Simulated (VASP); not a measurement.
Input:

```
Sr
1.0
   10.42587     0.00000     0.00000
    0.00000     4.25634     0.00000
    0.00000     0.00000    29.59486
Sr
12
Direct
  0.66225   0.25000   0.27395
  0.99782   0.75000   0.31299
  0.33546   0.25000   0.35496
  0.66805   0.75000   0.39473
  0.00161   0.25000   0.43666
  0.33375   0.75000   0.47995
  0.66625   0.25000   0.52005
  0.99839   0.75000   0.56334
  0.33195   0.25000   0.60527
  0.66454   0.75000   0.64504
  0.00218   0.25000   0.68701
  0.33775   0.75000   0.72605
```

These are PBE GGA, VASP's PBE PAW potentials (set 64) (plane waves; VASP 6.6.1) values and carry that method's errors. Settings: PREC = Normal, 400 eV cut-off, 3×7×1 Γ-centred mesh, first-order Methfessel-Paxton smearing of 0.10 eV, potentials Sr_sv.

Task: Predict the energy per atom (σ→0), band gap (on the k-mesh) with the smallest direct gap where there is one.

Result: 
```json
{
  "band gap (on the k-mesh)": "none (metal, semimetal or under 0.01 eV)",
  "energy per atom (σ→0)": "-1.455 eV/atom"
}
```

The cell is a thin slab with vacuum, built from Sr (fcc): (211) face.
